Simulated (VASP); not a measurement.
# SbI2 (P-1) in VASP: single point with r2SCAN

Aim: the single point of SbI2 with r2SCAN.

Program: VASP 6.6.1. These are calculated values, not measurements. Logs are shortened: lines on timing, memory, paths and dates and some standing lists are left out, and cuts for length are marked.

### Step 1. The cell of the first run

The typed cell holds 6 atoms: a = 7.506 Å, b = 4.175 Å, c = 7.590 Å, α = 106.06°, β = 93.73°, γ = 73.86°.

### Step 2. Single point, r2SCAN

The input, POSCAR:

```
SbI2
1.0
    7.5063556720      0.0000000000      0.0000000000
    1.1608482520      4.0102870880      0.0000000000
   -0.4942649150     -2.0432240700      7.2928400300
Sb I
2 4
Direct
    0.9471867955      0.6304620529      0.2075699960
    0.0528132045      0.3695379471      0.7924300040
    0.6525395852      0.2660096396      0.1837819067
    0.3474604148      0.7339903604      0.8162180933
    0.2244153412      0.0498742120      0.3223326535
    0.7755846588      0.9501257880      0.6776673465
```

The input, INCAR.step1:

```
SYSTEM = SbI2
PREC = Accurate ; ENCUT = 520
ISMEAR = 0 ; SIGMA = 0.01
LREAL = .False. ; LASPH = .True.
NELM = 60 ; NBANDS = 28
GGA = PE ; ALGO = Normal
EDIFF = 1E-4 ; LWAVE = .True.
LCHARG = .False.
```

The input, INCAR.step2:

```
SYSTEM = SbI2
PREC = Accurate ; ENCUT = 520
EDIFF = 1E-6 ; ISMEAR = 0
SIGMA = 0.01 ; LREAL = .False.
LASPH = .True. ; NELM = 60
ALGO = Normal ; ISIF = 2
LWAVE = .False. ; LCHARG = .False.
METAGGA = R2SCAN ; LMIXTAU = .True.
NBANDS = 28 ; ISTART = 1
```

The input, KPOINTS:

```
Automatic mesh
0
Gamma
  4 6 4
  0 0 0
```

Potentials or basis: VASP PAW PBE potentials, release 64 (Sb, I).

Run with:

```bash
cat potpaw_PBE.64/Sb/POTCAR potpaw_PBE.64/I/POTCAR > POTCAR
cp INCAR.step1 INCAR
mpirun -np 1 vasp_std > vasp.out
cp INCAR.step2 INCAR
mpirun -np 1 vasp_std > vasp.out
```

OUTCAR:

```text
SYSTEM = SbI2
   PREC = Accurate
   ENCUT = 520
   EDIFF = 1E-6
   ISMEAR = 0
   LREAL = .False.
   LASPH = .True.
   NELM = 60
   ISIF = 2
   METAGGA = R2SCAN
   ISTART = 1

 ion  position               nearest neighbor table
   1  0.947  0.630  0.208-   3 2.98   3 2.99   5 3.02   5 3.02   2 3.11   6 3.63
   2  0.053  0.370  0.792-   4 2.98   4 2.99   6 3.02   6 3.02   1 3.11   5 3.63
   3  0.653  0.266  0.184-   1 2.98   1 2.99
   4  0.347  0.734  0.816-   2 2.98   2 2.99
   5  0.224  0.050  0.322-   1 3.02   1 3.02   2 3.63
   6  0.776  0.950  0.678-   2 3.02   2 3.02   1 3.63

  LATTYP: Found a triclinic cell.
 ALAT       =     9.6213259293
 B/A-ratio  =     0.4339237367
 C/A-ratio  =     1.0591118969
 COS(alpha) =     0.0012093809
 COS(beta)  =     0.5364897793
 COS(gamma) =     0.6521974876

  Lattice vectors:

 A1 = (   1.6551131670,   6.0535111580,  -7.2928400300)
 A2 = (   1.1608482520,   4.0102870880,   0.0000000000)
 A3 = (   6.8397723350,  -1.9670630180,  -7.2928400300)

Analysis of symmetry for initial positions (statically):
=====================================================================
 Subroutine PRICEL returns:
 Original cell was already a primitive cell.

 Routine SETGRP: Setting up the symmetry group for a
 triclinic supercell.

 Subroutine GETGRP returns: Found  2 space group operations
 (whereof  2 operations were pure point group operations)
 out of a pool of  2 trial point group operations.

The static configuration has the point symmetry S_2 .

Analysis of symmetry for dynamics (positions and initial velocities):
=====================================================================
 Subroutine PRICEL returns:
 Original cell was already a primitive cell.

 Routine SETGRP: Setting up the symmetry group for a
 triclinic supercell.

 Subroutine GETGRP returns: Found  2 space group operations
 (whereof  2 operations were pure point group operations)
 out of a pool of  2 trial point group operations.

The dynamic configuration has the point symmetry S_2 .

 Subroutine INISYM returns: Found  2 space group operations
 (whereof  2 operations are pure point group operations),
 and found     1 'primitive' translations

----------------------------------------------------------------------------------------

                                     Primitive cell

  volume of cell :     219.5337

  direct lattice vectors                    reciprocal lattice vectors
     7.506355672  0.000000000  0.000000000     0.133220439 -0.038563003 -0.001775257
     1.160848252  4.010287088  0.000000000     0.000000000  0.249358706  0.069862455
    -0.494264915 -2.043224070  7.292840030     0.000000000  0.000000000  0.137120792

  length of vectors
     7.506355672  4.174921699  7.589767988     0.138700909  0.258960474  0.137120792

  position of ions in fractional coordinates (direct lattice)
     0.947186796  0.630462053  0.207569996
     0.052813204  0.369537947  0.792430004
     0.652539585  0.266009640  0.183781907
     0.347460415  0.733990360  0.816218093
     0.224415341  0.049874212  0.322332653
     0.775584659  0.950125788  0.677667347

  ion indices of the primitive-cell ions
   primitive index   ion index
                 1           1
                 2           2
                 3           3
                 4           4
                 5           5
                 6           6

----------------------------------------------------------------------------------------

 KPOINTS: Automatic mesh

Automatic generation of k-mesh.
 Grid dimensions read from file:
 generate k-points for:    4    6    4

 Generating k-lattice:

  Cartesian coordinates                     Fractional coordinates (reciprocal lattice)
     0.033305110 -0.009640751 -0.000443814     0.250000000 -0.000000000  0.000000000
     0.000000000  0.041559784  0.011643743     0.000000000  0.166666667  0.000000000
     0.000000000  0.000000000  0.034280198     0.000000000  0.000000000  0.250000000

  Length of vectors
     0.034675227  0.043160079  0.034280198

  Shift w.r.t. Gamma in fractional coordinates (k-lattice)
     0.000000000  0.000000000  0.000000000

 Subroutine IBZKPT returns following result:
 ===========================================

 Found     52 irreducible k-points:

 Following reciprocal coordinates:
            Coordinates               Weight
  0.000000  0.000000  0.000000      1.000000
  0.250000  0.000000  0.000000      2.000000
  0.500000  0.000000  0.000000      1.000000
  0.000000  0.166667  0.000000      2.000000
  0.250000  0.166667  0.000000      2.000000
  0.500000  0.166667  0.000000      2.000000
[... 16 lines left out ...]
  0.000000  0.333333  0.250000      2.000000
  0.250000  0.333333  0.250000      2.000000
 [... further k-points ...]
   k-points           NKPTS =     52   k-points in BZ     NKDIM =     52   number of bands    NBANDS=     28
   number of dos      NEDOS =    301   number of ions     NIONS =      6
   total plane-waves  NPLWV = 100352
   dimension x,y,z NGX =    56 NGY =   32 NGZ =   56
   dimension x,y,z NGXF=   112 NGYF=   64 NGZF=  112
   ions per type =               2   4
   NGX,Y,Z   is equivalent  to a cutoff of  12.40, 12.74, 12.27 a.u.
   NGXF,Y,Z  is equivalent  to a cutoff of  24.81, 25.48, 24.53 a.u.
 SYSTEM =  SbI2
   PREC   = accura    normal or accurate (medium, high low for compatibility)
   ISTART =      1    job   : 0-new  1-cont  2-samecut
   ICHARG =      0    charge: 1-file 2-atom 10-const
   ISPIN  =      1    spin polarized calculation?
   LNONCOLLINEAR =      F non collinear calculations
   LSORBIT =      F    spin-orbit coupling
   LASPH  =      T    aspherical Exc in radial PAW
   ENCUT  =  520.0 eV  38.22 Ry    6.18 a.u.  13.96  7.76 14.11*2*pi/ulx,y,z
   NELM   =     60;   NELMIN=  2; NELMDL=  0     # of ELM steps
   EDIFF  = 0.1E-05   stopping-criterion for ELM
   LREAL  =      F    real-space projection
   EDIFFG = 0.1E-04   stopping-criterion for IOM
   NSW    =      0    number of steps for IOM
   IBRION =     -1    ionic relax: 0-MD 1-quasi-New 2-CG
   NFREE  =      0    steps in history (QN), initial steepest desc. (CG)
   ISIF   =      2    stress and relaxation
   ISYM   =      2    0-nonsym 1-usesym 2-fastsym
   POTIM  = 0.5000    time-step for ionic-motion
   TEBEG  =    0.0;   TEEND  =   0.0 temperature during run
   PSTRESS=    0.0 pullay stress
   NELECT =      38.0000    total number of electrons
   NUPDOWN=      -1.0000    fix difference up-down
   EMIN   =  10.00;   EMAX   =-10.00  energy-range for DOS
   EFERMI =   0.00;   METHOD = LEGACY
   ISMEAR =     0;   SIGMA  =   0.01  broadening in eV -4-tet -1-fermi 0-gaus
   EFERMI_NEDOS =   21; number of points for ismear=-14 and -15
   IALGO  =     38    algorithm
   IMIX   =      4    mixing-type and parameters
     AMIX     =   0.40;   BMIX     =  1.00
     AMIX_MAG =   1.60;   BMIX_MAG =  1.00
  volume/ion in A,a.u.               =      36.59       246.91
  Fermi-wavevector in a.u.,A,eV,Ry     =   0.912366  1.724121 11.325641  0.832411
  Thomas-Fermi vector in A             =   2.036753
   LORBIT       =      0    0 simple, 1 ext, 2 COOP (PROOUT), +10 PAW based schemes
   METAGGA = R2SCAN    functional components
   LHFCALC =     F    Hartree Fock is set to
   AEXX    =    0.0000 exact exchange contribution
   IVDW    =     0    specifies the selected vdW correction
   LEPSILON=     F    determine dielectric tensor
   LRPA    =     F    only Hartree local field effects (RPA)
 non-spin polarized calculation
 Gauss-broadening in eV      SIGMA  =   0.01
  energy-cutoff  :      520.00
  volume of cell :      219.53
 maximum number of plane-waves:      5930
   NGX = 27   NGY = 15   NGZ = 29

 number of electron      38.0000000 magnetization

 Free energy of the ion-electron system (eV)
  ---------------------------------------------------
  ext. energy  EPLUGINS =         0.00000000
  ---------------------------------------------------
  free energy    TOTEN  =      -150.97025426 eV

  energy without entropy =     -150.97025426  energy(sigma->0) =     -150.97025426

 E-fermi :   5.0134     XC(G=0):  -9.0557

 val. band max:        4.9199402000   @ k =   0.5000   0.0000   0.0000
 cond. band min:       5.4876245166   @ k =   0.5000   0.0000   0.0000
 fundamental gap:      0.5676843166
 Fermi energy:         5.0134288945

 k-point     1 :       0.0000    0.0000    0.0000
  band No.  band energies     occupation
      1      -9.6627      2.00000
      2      -8.9579      2.00000
      3      -8.5975      2.00000
      4      -8.3562      2.00000
      5      -4.9969      2.00000
      6      -3.8986      2.00000
[... 20 lines left out ...]
     27      10.7515      0.00000
     28      11.2874      0.00000

 k-point     2 :       0.2500    0.0000    0.0000
  band No.  band energies     occupation
      1      -9.5615      2.00000
      2      -8.9035      2.00000
      3      -8.7798      2.00000
      4      -8.4236      2.00000
      5      -4.8371      2.00000
      6      -3.8442      2.00000
[... 20 lines left out ...]
     27      10.6831      0.00000
     28      10.9577      0.00000

 k-point     3 :       0.5000    0.0000    0.0000
  band No.  band energies     occupation
      1      -9.3794      2.00000
      2      -9.0774      2.00000
      3      -8.7438      2.00000
      4      -8.5568      2.00000
      5      -4.6741      2.00000
      6      -3.7906      2.00000
[... 20 lines left out ...]
     27      10.6460      0.00000
     28      10.8786      0.00000

 k-point     4 :       0.0000    0.1667    0.0000
  band No.  band energies     occupation
      1      -9.4833      2.00000
      2      -8.8414      2.00000
      3      -8.5499      2.00000
      4      -8.3048      2.00000
      5      -5.0587      2.00000
      6      -3.9890      2.00000
[... 20 lines left out ...]
     27      10.9172      0.00000
     28      11.0703      0.00000

 k-point     5 :       0.2500    0.1667    0.0000
  band No.  band energies     occupation
      1      -9.4501      2.00000
      2      -8.8254      2.00000
      3      -8.6072      2.00000
      4      -8.3235      2.00000
      5      -5.0329      2.00000
      6      -3.9701      2.00000
[... 20 lines left out ...]
     27      10.8176      0.00000
     28      10.8459      0.00000

 k-point     6 :       0.5000    0.1667    0.0000
  band No.  band energies     occupation
      1      -9.2607      2.00000
      2      -8.9166      2.00000
      3      -8.6735      2.00000
      4      -8.4562      2.00000
      5      -4.9073      2.00000
      6      -3.9389      2.00000
[... 463 lines left out ...]
      5      -5.0246      2.00000
      6      -3.7716      2.00000
[... 20 lines left out ...]
     27      10.3965      0.00000
     28      11.2180      0.00000

 k-point    22 :      -0.2500    0.1667    0.2500
  band No.  band energies     occupation
      1      -9.2130      2.00000
      2      -8.8900      2.00000
      3      -8.7281      2.00000
      4      -8.4875      2.00000
      5      -5.0378      2.00000
      6      -3.8118      2.00000
[... 20 lines left out ...]
     27      10.6619      0.00000
     28      11.1519      0.00000

 k-point    23 :       0.0000    0.3333    0.2500
  band No.  band energies     occupation
      1      -8.9033      2.00000
      2      -8.7236      2.00000
      3      -8.3989      2.00000
      4      -8.2548      2.00000
      5      -5.4997      2.00000
      6      -4.1944      2.00000
[... 20 lines left out ...]
     27      11.2985      0.00000
     28      11.6197      0.00000

 k-point    24 :       0.2500    0.3333    0.2500
  band No.  band energies     occupation
      1      -8.9256      2.00000
      2      -8.7453      2.00000
      3      -8.3643      2.00000
      4      -8.2344      2.00000
      5      -5.4915      2.00000
      6      -4.1913      2.00000
[... 20 lines left out ...]
     27      11.2181      0.00000
     28      11.5182      0.00000

 [... further k-points ...]

------------------------ aborting loop because EDIFF is reached ----------------------------------------

  FORCE on cell =-STRESS in cart. coord.  units (eV):
  Direction    XX          YY          ZZ          XY          YZ          ZX
  --------------------------------------------------------------------------------------
  -------------------------------------------------------------------------------------
  Total        4.1727212      4.0182087      3.5030864     -0.0523203      0.0412512     -0.0973406
  in kB       30.4529001     29.3252543     25.5658448     -0.3818385      0.3010552     -0.7104004
  external PRESSURE =      28.4479997 kB  Pullay stress =       0.0000000 kB

 VOLUME and BASIS-vectors are now :
 -----------------------------------------------------------------------------
  energy-cutoff  :      520.00
  volume of cell :      219.53
      direct lattice vectors                 reciprocal lattice vectors
     7.506355672  0.000000000  0.000000000     0.133220439 -0.038563003 -0.001775257
     1.160848252  4.010287088  0.000000000     0.000000000  0.249358706  0.069862455
    -0.494264915 -2.043224070  7.292840030     0.000000000  0.000000000  0.137120792

 POSITION                                       TOTAL-FORCE (eV/Angst)
 -----------------------------------------------------------------------------------
      7.73920      2.10422      1.51377         0.009698      0.000617     -0.003285
      0.43374     -0.13716      5.77907        -0.009698     -0.000617      0.003285
      5.11615      0.69127      1.34029        -0.081650      0.022012      0.038515
      3.05678      1.27580      5.95255         0.081650     -0.022012     -0.038515
      1.58312     -0.45859      2.35072         0.107013     -0.034260      0.072831
      6.58982      2.42565      4.94212        -0.107013      0.034260     -0.072831
 -----------------------------------------------------------------------------------
    total drift:                               -0.000000      0.000000     -0.000000

  FREE ENERGIE OF THE ION-ELECTRON SYSTEM (eV)
  ---------------------------------------------------
  free  energy   TOTEN  =      -150.9702542616 eV

  energy  without entropy=     -150.9702542616  energy(sigma->0) =     -150.97025426
```

Run time: 9.6 min. Hardware: 1 thread of Intel Xeon Platinum 8488C (Sapphire Rapids), shared host; peak memory 0.52 GiB.

Results:

| Property | Result |
| --- | --- |
| Free energy | -150.9703 eV |
| Pressure | 2.8 GPa |
| Largest force | 0.134 eV/Å |
| Band gap on the k mesh | 0.57 eV |

Forces in eV/Å, atoms in the order of the input:
```
Sb   0.010  0.001 -0.003
Sb  -0.010 -0.001  0.003
I   -0.082  0.022  0.039
I    0.082 -0.022 -0.039
I    0.107 -0.034  0.073
I   -0.107  0.034 -0.073
```

Stress tensor (GPa, compression positive):
```
 3.05 -0.04 -0.07
-0.04  2.93  0.03
-0.07  0.03  2.56
```

Levels at points of the mesh, in eV from the valence-band top:
| k point | band 17 | band 18 | band 19 | band 20 | band 21 | band 22 |
| --- | --- | --- | --- | --- | --- | --- |
| (0.00, 0.00, 0.00) | -1.99 | -1.25 | -0.45 | 1.26 | 1.56 | 1.89 |
| (0.50, 0.00, 0.00) | -1.45 | -1.06 | 0.00 | 0.57 | 0.99 | 1.66 |
| (0.00, 0.50, 0.00) | -1.81 | -1.76 | -1.20 | 1.15 | 1.87 | 2.19 |
| (0.50, 0.50, 0.00) | -1.87 | -1.61 | -0.87 | 1.24 | 1.83 | 2.10 |
| (0.00, 0.00, 0.50) | -2.25 | -1.62 | -1.28 | 1.31 | 1.63 | 1.86 |
| (0.50, 0.00, 0.50) | -1.52 | -1.16 | -0.97 | 0.76 | 1.02 | 1.60 |
| (0.00, 0.50, 0.50) | -1.85 | -1.60 | -0.87 | 1.24 | 1.84 | 2.10 |
| (0.50, 0.50, 0.50) | -1.81 | -1.75 | -1.20 | 1.15 | 1.89 | 2.19 |

Caveat: the PAW data sets were made with another functional, which shifts forces and pressure a little; spin-orbit coupling is left out, which moves the levels of the heavy elements. A k mesh can miss the band edges.
